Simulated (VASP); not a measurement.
Here is the system:

```xyz
2
Lattice="1.3861 -2.4008 0.0000 1.3861 2.4008 0.0000 0.0000 0.0000 4.4856" Properties=species:S:1:pos:R:3 pbc="T T T"
Re     1.3861     0.8003     1.1214
Re     1.3861    -0.9003     3.3642
```

The numbers are results of PBE GGA, VASP's PBE PAW potentials (set 64) (plane waves; VASP 6.6.1), not measurements. Numerical set-up: 480 eV cut-off, 14×14×8 Γ-centred mesh, first-order Methfessel-Paxton smearing of 0.10 eV, potentials Re.

Unless said otherwise, spin-orbit coupling is left out, though it shifts the bands of the heavy elements here.

What does the run give for the energy per atom (σ→0), largest force, band gap (on the k-mesh) with the smallest direct gap where there is one?

| Quantity | Result |
|---|---|
| band gap (on the k-mesh) | none (metal, semimetal or under 0.01 eV) |
| energy per atom (σ→0) | -12.415 eV/atom |
| largest force | 0.476 eV/Å |

The absolute energy has meaning only against runs of the same code, potentials and settings.

The compound is Re in the hcp structure. This cell was strained or had an atom moved on purpose.
